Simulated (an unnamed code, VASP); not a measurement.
# GeCl2: VASP beside the unnamed code, part 2 of 2

Wanted: the spread between two codes on one cell, functional and k mesh. The cell is generated by rule, not measured, and may not be a known phase. The cell is taken from a series of runs on this material, whose earlier steps may have relaxed, scaled, displaced or heated it; both programs get it as it stands.

VASP 6.6.1 and the unnamed code.

So far. Step 2 (unnamed code: single point, r2SCAN, pair 1): The run ends at a pressure of 0.22 GPa, with forces up to 0.16 eV/Å. Step 3 (VASP: single point, r2SCAN, pair 1): The run ends at a pressure of 0.13 GPa, with forces up to 0.16 eV/Å.

The structure was built from a prototype and need not be the compound's stable phase.

## (5) the unnamed code: single point, r2SCAN, pair 2

Level of this step: the unnamed code beside VASP: Kohn-Sham DFT, plane waves, r2SCAN (unnamed code).

A single point takes one fixed geometry, so differences don't come from the geometry; what else differs is listed under the comparison.

The cell is taken from a series of runs on this material, whose earlier steps may have relaxed, scaled, displaced or heated it; both programs get it as it stands.

input.yaml reads:

```yaml
crystal:
  lattice:
    - [6.3207850091, 0.0, 0.0]
    - [0.0, 6.3207850091, 0.0]
    - [0.0, 0.0, 7.8904741693]
  atoms:
    - { symbol: Ge, position: [-0.0121733063, 0.0121733063, 0.0] }
    - { symbol: Ge, position: [0.0121733063, -0.0121733063, 0.5] }
    - { symbol: Ge, position: [0.4878266937, 0.4878266937, 0.25] }
    - { symbol: Ge, position: [0.5121733063, 0.5121733063, 0.75] }
    - { symbol: Cl, position: [0.2941622188, 0.3031256014, 0.017000969] }
    - { symbol: Cl, position: [0.3031256014, 0.2941622188, 0.482999031] }
    - { symbol: Cl, position: [0.6968743986, 0.7058377812, -0.017000969] }
    - { symbol: Cl, position: [0.7058377812, 0.6968743986, 0.517000969] }
    - { symbol: Cl, position: [0.7941622188, 0.1968743986, 0.232999031] }
    - { symbol: Cl, position: [0.8031256014, 0.2058377812, 0.767000969] }
    - { symbol: Cl, position: [0.1968743986, 0.7941622188, 0.267000969] }
    - { symbol: Cl, position: [0.2058377812, 0.8031256014, 0.732999031] }
kpoints:
  mp_grid: { grid: [4, 4, 4] }
hamiltonian:
  xc: r2scan
scf:
  occupations: { method: gaussian, width: 0.02 }
output:
  forces: true
  stress: true
  eigenvalues: true
```

Run with:

```sh
> dft run input.yaml --threads 8 --pin off --max-ram 14336MiB --backend cpu --events-out ev --progress --plain --runs-dir out
```

Numbers of over 12 decimals in the logs are rounded to 6 here.

Output:

```text
[...]
Crystal: 12 atoms, lattice volume = 315.243 Å³
Basis set: ecut = 500 eV, 8073 PW (Γ), exchange–correlation on 192×192×240 points (64 copies of the dense FFT grid, shifted against one another)
Bands: 68, of which v1, the nominal top of the filled ones, is band 56 counted from 1 (55 counted from 0)
Symmetry: 8 space group operations
[...]
k-points: 18 of 64
[...]
k-point 0: bands = [... 52 lower, 1.5787, 2.2806, 2.2806, 3.2381, 5.8269, 5.8269, 6.2827, 7.3513, ... 5 higher]
  k-point 1: bands = [... 52 lower, 1.5227, 1.8400, 2.8712, 3.3455, 6.1405, 6.1952, 6.2894, 7.2449, ... 5 higher]
  k-point 2: bands = [... 52 lower, 1.5501, 1.5501, 3.3078, 3.3078, 6.4301, 6.4301, 6.8573, 6.8573, ... 5 higher]
  k-point 17: bands = [... 52 lower, 2.1850, 2.1850, 2.1850, 2.1850, 7.1281, 7.1281, 7.1281, 7.1281, ... 5 higher]
[key lines of the parts left out:]
SCF converged after 7 iterations
Free energy (F): -25889.579212 eV
Fermi energy:    4.450717 eV
P = ⅓ Tr σ = 0.7052 GPa (7.052 kbar)
```

Run time: 14 s. Hardware: 8 threads of Arm Neoverse N1, shared host; peak memory 1.7 GiB.

The run ends at a pressure of 0.71 GPa, with forces up to 0.20 eV/Å.

## (6) VASP: single point, r2SCAN, pair 2

The same cell, functional, mesh and smearing now go to VASP, with its own data sets.

INCAR reads:

```
SYSTEM = GeCl2
PREC = Accurate
ENCUT = 550
EDIFF = 1E-06
NELM = 120
ISMEAR = 0
SIGMA = 0.02
LREAL = .FALSE.
ALGO = Normal
METAGGA = R2SCAN
LASPH = .TRUE.
NBANDS = 69
LORBIT = 11
LWAVE = .FALSE.
LCHARG = .FALSE.
ISIF = 2
GGA_COMPAT = .FALSE.
EFERMI = MIDGAP
LMIXTAU = .TRUE.
KPAR = 2
```

POSCAR reads:

```
GeCl2
1.0
    6.3207850091      0.0000000000      0.0000000000
    0.0000000000      6.3207850091      0.0000000000
    0.0000000000      0.0000000000      7.8904741693
Ge Cl
4 8
Direct
    0.9878266937      0.0121733063      0.0000000000
    0.0121733063      0.9878266937      0.5000000000
    0.4878266937      0.4878266937      0.2500000000
    0.5121733063      0.5121733063      0.7500000000
    0.2941622188      0.3031256014      0.0170009690
    0.3031256014      0.2941622188      0.4829990310
    0.6968743986      0.7058377812      0.9829990310
    0.7058377812      0.6968743986      0.5170009690
    0.7941622188      0.1968743986      0.2329990310
    0.8031256014      0.2058377812      0.7670009690
    0.1968743986      0.7941622188      0.2670009690
    0.2058377812      0.8031256014      0.7329990310
```

KPOINTS reads:

```
Automatic mesh
0
Gamma
4 4 4
0 0 0
```

PAW data sets: Ge_d and Cl (PBE family, release 64).

Run with:

```sh
> mpirun -np 2 vasp_std
```

Output:

```text
[banner, memory and clock lines left out]
running    2 mpi-ranks, on    1 nodes
[...]
[... a notice as in an earlier step ...]

 LDA part: xc-table for (None), standard interpolation
 POSCAR, INCAR and KPOINTS ok, starting setup
[...]
entering main loop
       N       E                     dE             d eps       ncg     rms          rms(c)
DAV:   1     0.150596996566E+04    0.15060E+04   -0.49942E+04  3388   0.301E+03
DAV:   2     0.232700393661E+03   -0.12733E+04   -0.12046E+04  2548   0.983E+02
DAV:   3    -0.101373926665E+03   -0.33407E+03   -0.31947E+03  2907   0.248E+02
DAV:   4    -0.134391097601E+03   -0.33017E+02   -0.32379E+02  2984   0.905E+01
[...]
DAV:  20    -0.113509919696E+03   -0.39668E-04   -0.64823E-06  2266   0.191E-02    0.820E-03
DAV:  21    -0.113509929591E+03   -0.98945E-05   -0.52437E-06  2256   0.152E-02    0.159E-03
DAV:  22    -0.113509929952E+03   -0.36103E-06   -0.53144E-07  1598   0.529E-03
   1 F= -.11350993E+03 E0= -.11350993E+03  d E =0.000000E+00
```

OUTCAR, selected parts (step 6):

```text
  Total        0.9083905      0.9083905      1.6747064      0.0000000      0.0000000      0.0000000
  in kB        4.6167679      4.6167679      8.5114612      0.0000000      0.0000000      0.0000000
  external PRESSURE =       5.9149990 kB  Pullay stress =       0.0000000 kB

 POSITION                                       TOTAL-FORCE (eV/Angst)
 -----------------------------------------------------------------------------------
      6.24384      0.07694      0.00000        -0.153849      0.153849      0.000000
      0.07694      6.24384      3.94524         0.153849     -0.153849      0.000000
      3.08345      3.08345      1.97262        -0.153849     -0.153849      0.000000
      3.23734      3.23734      5.91786         0.153849      0.153849      0.000000
      1.85934      1.91599      0.13415        -0.047460      0.030100      0.112046
      1.91599      1.85934      3.81109         0.030100     -0.047460     -0.112046
      4.40479      4.46145      7.75633        -0.030100      0.047460     -0.112046
      4.46145      4.40479      4.07938         0.047460     -0.030100      0.112046
      5.01973      1.24440      1.83847        -0.047460     -0.030100     -0.112046
      5.07638      1.30106      6.05200         0.030100      0.047460      0.112046
      1.24440      5.01973      2.10676        -0.030100     -0.047460      0.112046
      1.30106      5.07638      5.78371         0.047460      0.030100     -0.112046
 -----------------------------------------------------------------------------------
    total drift:                               -0.000000      0.000000     -0.000000

  FREE ENERGIE OF THE ION-ELECTRON SYSTEM (eV)
  ---------------------------------------------------
  free  energy   TOTEN  =      -113.5099299519 eV

  energy  without entropy=     -113.5099299519  energy(sigma->0) =     -113.50992995

[... 2 parts as in an earlier step ...]

[... 1 further part left out ...]
[key lines of the parts left out:]
E-fermi :   2.6469
```

The run ends at a pressure of 0.59 GPa, with forces up to 0.22 eV/Å.

## (7) Differences

The two programs side by side:

| quantity | unnamed code | VASP | difference |
| --- | --- | --- | --- |
| pressure (GPa) | 0.71 | 0.59 | +0.11 |
| gap on the k mesh (eV) | 2.211 | 2.218 | -0.007 |

Forces on 7 of the 12 atoms, those with the largest forces and the largest differences (eV/Å; atoms numbered as in POSCAR):

| atom | unnamed code x, y, z | VASP x, y, z |
| --- | --- | --- |
| Ge1 | -0.143, 0.143, 0.000 | -0.154, 0.154, 0.000 |
| Ge2 | 0.143, -0.143, 0.000 | 0.154, -0.154, 0.000 |
| Ge3 | -0.143, -0.143, 0.000 | -0.154, -0.154, 0.000 |
| Ge4 | 0.143, 0.143, 0.000 | 0.154, 0.154, 0.000 |
| Cl5 | -0.048, 0.030, 0.110 | -0.047, 0.030, 0.112 |
| Cl6 | 0.030, -0.048, -0.110 | 0.030, -0.047, -0.112 |
| Cl7 | -0.030, 0.048, -0.110 | -0.030, 0.047, -0.112 |

The forces differ by 5.1 meV/Å r.m.s., which is 5.4 % of the r.m.s. force of 0.094 eV/Å (both taken over all components). A gap on the mesh is an upper bound, since the band edges may lie between its points.

## (8) the unnamed code: single point, r2SCAN, pair 3

A single point takes one fixed geometry, so differences don't come from the geometry; what else differs is listed under the comparison.

The cell is taken from a series of runs on this material, whose earlier steps may have relaxed, scaled, displaced or heated it; both programs get it as it stands.

input.yaml reads:

```yaml
crystal:
  lattice:
    - [6.3207850091, 0.0, 0.0]
    - [0.0, 6.3207850091, 0.0]
    - [0.0, 0.0, 7.8904741693]
  atoms:
    - { symbol: Ge, position: [-0.0191294813, 0.0191294813, 0.0] }
    - { symbol: Ge, position: [0.0191294813, -0.0191294813, 0.5] }
    - { symbol: Ge, position: [0.4808705187, 0.4808705187, 0.25] }
    - { symbol: Ge, position: [0.5191294813, 0.5191294813, 0.75] }
    - { symbol: Cl, position: [0.2916012524, 0.3056865678, 0.0267158085] }
    - { symbol: Cl, position: [0.3056865678, 0.2916012524, 0.4732841915] }
    - { symbol: Cl, position: [0.6943134322, 0.7083987476, -0.0267158085] }
    - { symbol: Cl, position: [0.7083987476, 0.6943134322, 0.5267158085] }
    - { symbol: Cl, position: [0.7916012524, 0.1943134322, 0.2232841915] }
    - { symbol: Cl, position: [0.8056865678, 0.2083987476, 0.7767158085] }
    - { symbol: Cl, position: [0.1943134322, 0.7916012524, 0.2767158085] }
    - { symbol: Cl, position: [0.2083987476, 0.8056865678, 0.7232841915] }
kpoints:
  mp_grid: { grid: [4, 4, 4] }
hamiltonian:
  xc: r2scan
scf:
  occupations: { method: gaussian, width: 0.02 }
output:
  forces: true
  stress: true
  eigenvalues: true
```

Run with:

```sh
> dft run input.yaml --threads 8 --pin off --max-ram 14336MiB --backend cpu --events-out ev --progress --plain --runs-dir out
```

Output:

```text
[...]
Crystal: 12 atoms, lattice volume = 315.243 Å³
Basis set: ecut = 500 eV, 8073 PW (Γ), exchange–correlation on 192×192×240 points (64 copies of the dense FFT grid, shifted against one another)
Bands: 68, of which v1, the nominal top of the filled ones, is band 56 counted from 1 (55 counted from 0)
Symmetry: 8 space group operations
[...]
k-points: 18 of 64
[...]
k-point 0: bands = [... 52 lower, 1.5102, 2.1866, 2.1866, 3.3607, 6.0117, 6.0117, 6.2504, 7.1643, ... 5 higher]
  k-point 1: bands = [... 52 lower, 1.4612, 1.7554, 2.8331, 3.4342, 6.2331, 6.2553, 6.3551, 7.1179, ... 5 higher]
  k-point 2: bands = [... 52 lower, 1.5190, 1.5190, 3.3306, 3.3306, 6.3735, 6.3735, 6.8953, 6.8953, ... 5 higher]
  k-point 17: bands = [... 52 lower, 2.1981, 2.1981, 2.1981, 2.1981, 7.0956, 7.0956, 7.0956, 7.0956, ... 5 higher]
[key lines of the parts left out:]
SCF converged after 7 iterations
Free energy (F): -25889.672152 eV
Fermi energy:    4.539789 eV
P = ⅓ Tr σ = 1.8501 GPa (18.501 kbar)
```

The job ended after 14 s (8 threads of Arm Neoverse N1, shared host; peak memory 1.7 GiB).

The run ends at a pressure of 1.85 GPa, with forces up to 0.12 eV/Å.

## (9) VASP: single point, r2SCAN, pair 3

The same cell, functional, mesh and smearing now go to VASP, with its own data sets.

INCAR is that of step 6.

POSCAR reads:

```
GeCl2
1.0
    6.3207850091      0.0000000000      0.0000000000
    0.0000000000      6.3207850091      0.0000000000
    0.0000000000      0.0000000000      7.8904741693
Ge Cl
4 8
Direct
    0.9808705187      0.0191294813      0.0000000000
    0.0191294813      0.9808705187      0.5000000000
    0.4808705187      0.4808705187      0.2500000000
    0.5191294813      0.5191294813      0.7500000000
    0.2916012524      0.3056865678      0.0267158085
    0.3056865678      0.2916012524      0.4732841915
    0.6943134322      0.7083987476      0.9732841915
    0.7083987476      0.6943134322      0.5267158085
    0.7916012524      0.1943134322      0.2232841915
    0.8056865678      0.2083987476      0.7767158085
    0.1943134322      0.7916012524      0.2767158085
    0.2083987476      0.8056865678      0.7232841915
```

KPOINTS is that of step 6.

Run with:

```sh
> mpirun -np 2 vasp_std
```

Output:

```text
[... set-up lines as in an earlier step ...]
 entering main loop
       N       E                     dE             d eps       ncg     rms          rms(c)
DAV:   1     0.150625173220E+04    0.15063E+04   -0.49715E+04  3391   0.304E+03
DAV:   2     0.229147129705E+03   -0.12771E+04   -0.12091E+04  2540   0.974E+02
DAV:   3    -0.102346929687E+03   -0.33149E+03   -0.31636E+03  2913   0.247E+02
DAV:   4    -0.134192931143E+03   -0.31846E+02   -0.31168E+02  2992   0.898E+01
[...]
DAV:  20    -0.113606262670E+03   -0.23476E-05   -0.13439E-06  1887   0.770E-03    0.975E-03
DAV:  21    -0.113606300570E+03   -0.37901E-04   -0.18948E-05  2241   0.277E-02    0.163E-03
DAV:  22    -0.113606300446E+03    0.12475E-06   -0.80253E-07  1830   0.608E-03
   1 F= -.11360630E+03 E0= -.11360630E+03  d E =0.000000E+00
```

From OUTCAR (step 9):

```text
  Total        2.7194190      2.7194190      4.9014714      0.0000000      0.0000000      0.0000000
  in kB       13.8210669     13.8210669     24.9110434      0.0000000      0.0000000      0.0000000
  external PRESSURE =      17.5177257 kB  Pullay stress =       0.0000000 kB

 POSITION                                       TOTAL-FORCE (eV/Angst)
 -----------------------------------------------------------------------------------
      6.19987      0.12091      0.00000        -0.039521      0.039521      0.000000
      0.12091      6.19987      3.94524         0.039521     -0.039521      0.000000
      3.03948      3.03948      1.97262        -0.039521     -0.039521     -0.000000
      3.28131      3.28131      5.91786         0.039521      0.039521     -0.000000
      1.84315      1.93218      0.21080        -0.114895      0.005512     -0.001151
      1.93218      1.84315      3.73444         0.005512     -0.114895      0.001151
      4.38861      4.47764      7.67967        -0.005512      0.114895      0.001151
      4.47764      4.38861      4.15604         0.114895     -0.005512     -0.001151
      5.00354      1.22821      1.76182        -0.114895     -0.005512      0.001151
      5.09257      1.31724      6.12866         0.005512      0.114895     -0.001151
      1.22821      5.00354      2.18342        -0.005512     -0.114895     -0.001151
      1.31724      5.09257      5.70706         0.114895      0.005512      0.001151
 -----------------------------------------------------------------------------------
    total drift:                               -0.000000      0.000000     -0.000000

  FREE ENERGIE OF THE ION-ELECTRON SYSTEM (eV)
  ---------------------------------------------------
  free  energy   TOTEN  =      -113.6063004456 eV

  energy  without entropy=     -113.6063004456  energy(sigma->0) =     -113.60630045

[... 2 parts as in an earlier step ...]

[... 1 further part left out ...]
[key lines of the parts left out:]
E-fermi :   2.7383
```

The run ends at a pressure of 1.75 GPa, with forces up to 0.12 eV/Å.

## (10) Comparison

The two programs side by side:

| quantity | unnamed code | VASP | difference |
| --- | --- | --- | --- |
| pressure (GPa) | 1.85 | 1.75 | +0.10 |
| gap on the k mesh (eV) | 2.211 | 2.217 | -0.005 |

Forces on 7 of the 12 atoms, those with the largest forces and the largest differences (eV/Å; atoms numbered as in POSCAR):

| atom | unnamed code x, y, z | VASP x, y, z |
| --- | --- | --- |
| Cl6 | 0.006, -0.116, 0.004 | 0.006, -0.115, 0.001 |
| Cl7 | -0.006, 0.116, 0.004 | -0.006, 0.115, 0.001 |
| Cl8 | 0.116, -0.006, -0.004 | 0.115, -0.006, -0.001 |
| Cl9 | -0.116, -0.006, 0.004 | -0.115, -0.006, 0.001 |
| Cl10 | 0.006, 0.116, -0.004 | 0.006, 0.115, -0.001 |
| Cl11 | -0.006, -0.116, -0.004 | -0.006, -0.115, -0.001 |
| Cl12 | 0.116, 0.006, 0.004 | 0.115, 0.006, 0.001 |

The forces differ by 1.6 meV/Å r.m.s., which is 2.8 % of the r.m.s. force of 0.057 eV/Å (both taken over all components). A gap on the mesh is an upper bound, since the band edges may lie between its points.

## (11) Results

```json
{"r.m.s. force difference (single point, r2SCAN, pair 1)": "1.3 meV/Å", "r.m.s. force difference (single point, r2SCAN, pair 2)": "5.1 meV/Å", "r.m.s. force difference (single point, r2SCAN, pair 3)": "1.6 meV/Å"}
```

In words: The r.m.s. force difference is 5.1 meV/Å (single point, r2SCAN, pair 2), within the 12 meV/Å picked in this series as the mark of a large difference. Such differences can come from data sets, numerical settings and the points named under the comparisons, not from the functional's error against experiment.

[Lines on the potential files, build, host, timing and source positions are cut from VASP's logs without a mark.]

[Logs are printed without paths, hosts, clocks, repeated set-up lines and the standing remarks that a program may print on its own settings, such as how far it seeks lower states.]

[Hosts, paths, dates, database ids (printed as entryN), source tags and the programs' standing remarks are cut or masked in the printed files.]

[VASP runs that did not converge can be left out without a line of their own.]
